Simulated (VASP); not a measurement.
# Li3BN2: single point with PBE

Slab: Li3BN2, a slab with vacuum.

```xyz
12
Lattice="-4.6669 0.0000 0.0000 0.0528 4.7580 0.0000 0.0000 0.0000 -15.0083" Properties=species:S:1:pos:R:3 pbc="T T T"
N    -3.6767    3.7201  -10.3239
N    -1.3515    3.2678  -13.0662
N    -0.9643    0.9408  -10.4511
N    -3.2302    1.3758  -13.0125
B    -4.6019    4.5568  -10.2098
B    -2.2111    2.3766  -13.0981
Li   -4.6102    4.6255  -12.9142
Li   -2.2721    2.4253  -10.0492
Li   -2.2326    0.0552  -14.4460
Li   -2.2505    4.6487  -11.6999
Li   -4.5356    2.5145  -14.4059
Li   -4.5624    2.3771  -11.6469
```

The cell was built by a generator and needn't be a form met in nature.

| Quantity | Value |
| --- | --- |
| Program | VASP 6.6.1 |
| Task | single point |
| Functional | PBE |
| Potentials or basis | VASP PAW PBE potentials, release 64 (N, B, Li_sv) |
| Cutoff | 520 eV |
| k mesh | 3 × 3 × 1 |
| Occupations | methfessel-paxton, width 0.15 eV |
| Spin | no spin polarisation |

```
Largest force          : 8.904 eV/Å
Band gap on the k mesh : none (metal or under the smearing width)
```

Forces in eV/Å, atoms in the order of the input:
```
N    3.361 -3.378 -0.954
N    5.026  5.228 -1.025
N    2.251 -2.999  0.206
N    1.159  1.058 -1.535
B   -5.600  6.724 -1.025
B   -6.198 -6.390  0.188
Li   0.225  0.762  1.058
Li   0.213 -0.431  0.343
Li  -0.202  0.050  0.758
Li  -0.105  0.420  0.727
Li  -0.023 -0.503  0.684
Li  -0.107 -0.542  0.574
```

Levels at points of the mesh, in eV from the Fermi level:
```
           k point  band 19  band 20  band 21  band 22  band 23  band 24  band 25  band 26
(0.00, 0.00, 0.00)    -2.40    -1.95    -0.82    -0.65    -0.38     1.65     2.24     3.17
```

Wall time 75 s on 1 thread of AMD EPYC 9R45 (Zen 5), with other jobs on the host, peak memory 0.34 GiB.

Caveat: the k mesh is coarse (spacing up to 0.45 Å⁻¹), so the values aren't converged.
